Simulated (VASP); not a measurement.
Calculation: PBE GGA, VASP's PBE PAW potentials (set 64) (plane waves; VASP).

The input files of a VASP run:

**INCAR**
```
EDIFF = 1E-6
NELM = 100
SYSTEM = Si
ENCUT = 520
LCHARG = .False.
SIGMA = 0.05   # width (eV)
ISMEAR = 0   # Gaussian
LWAVE = .True.
GGA = PE   # PBE
ALGO = Normal   # blocked Davidson
LREAL = .False.   # projection in real space or not
PREC = Accurate
LASPH = .True.   # aspherical one-centre terms
```

File KPOINTS:
```
kpoints
0
Gamma
  6 6 6
0 0 0
```

File POSCAR:
```
Si
1
    0.0000000000     2.7066536920     2.7066536920
    2.7066536920     0.0000000000     2.7066536920
    2.7066536920     2.7066536920     0.0000000000
Si
2
Direct
  0.0000000000   0.0000000000   0.0000000000
  0.2500000000   0.2500000000   0.2500000000
```

POTCAR, in this order: Si (PBE.64 set). Program: vasp_std.

Output

**OSZICAR**
```
       N       E                     dE             d eps       ncg     rms          rms(c)
DAV:   1     0.934711671692E+01    0.93471E+01   -0.34918E+03   256   0.782E+02
DAV:   2    -0.107436926440E+02   -0.20091E+02   -0.19391E+02   400   0.867E+01
DAV:   3    -0.110037806974E+02   -0.26009E+00   -0.26009E+00   352   0.125E+01
DAV:   4    -0.110049059664E+02   -0.11253E-02   -0.11253E-02   408   0.932E-01
DAV:   5    -0.110049067488E+02   -0.78234E-06   -0.78234E-06   312   0.220E-02    0.496E+00
DAV:   6    -0.108731688483E+02    0.13174E+00   -0.87194E-02   328   0.155E+00    0.304E+00
DAV:   7    -0.108135726853E+02    0.59596E-01   -0.16439E-01   320   0.226E+00    0.202E-01
DAV:   8    -0.108147084707E+02   -0.11358E-02   -0.42172E-03   296   0.497E-01    0.750E-02
DAV:   9    -0.108149058755E+02   -0.19740E-03   -0.19150E-04   368   0.111E-01    0.589E-02
DAV:  10    -0.108149344962E+02   -0.28621E-04   -0.35650E-05   304   0.448E-02    0.118E-02
DAV:  11    -0.108149340148E+02    0.48133E-06   -0.56016E-07   328   0.539E-03
   1 F= -.10814934E+02 E0= -.10814934E+02  d E =-.176627E-12
```

File OUTCAR:
```
------------------------ aborting loop because EDIFF is reached ----------------------------------------
  FORCE on cell =-STRESS in cart. coord.  units (eV):
  Direction    XX          YY          ZZ          XY          YZ          ZX
  --------------------------------------------------------------------------------------
  Total        0.7376845      0.7376845      0.7376845      0.0000000      0.0000000     -0.0000000
  in kB       29.8025320     29.8025320     29.8025320      0.0000000      0.0000000     -0.0000000
  external PRESSURE =      29.8025320 kB  Pullay stress =       0.0000000 kB
  volume of cell :       39.66
      direct lattice vectors                 reciprocal lattice vectors
     0.000000000  2.706653692  2.706653692    -0.184729950  0.184729950  0.184729950
     2.706653692  0.000000000  2.706653692     0.184729950 -0.184729950  0.184729950
     2.706653692  2.706653692  0.000000000     0.184729950  0.184729950 -0.184729950
 POSITION                                       TOTAL-FORCE (eV/Angst)
 -----------------------------------------------------------------------------------
      0.00000      0.00000      0.00000         0.000000      0.000000      0.000000
      1.35333      1.35333      1.35333        -0.000000     -0.000000     -0.000000
 -----------------------------------------------------------------------------------
    total drift:                                0.000000      0.000000     -0.000000
  FREE ENERGIE OF THE ION-ELECTRON SYSTEM (eV)
  ---------------------------------------------------
  free  energy   TOTEN  =       -10.8149340148 eV

  energy  without entropy=      -10.8149340148  energy(sigma->0) =      -10.81493401
```
(Selected blocks of OUTCAR.)

The compound is Si in the diamond structure. This is a single-point run at a fixed cell, which is not relaxed at this level: the positive pressure shows that it is compressed relative to PBE's own equilibrium volume.
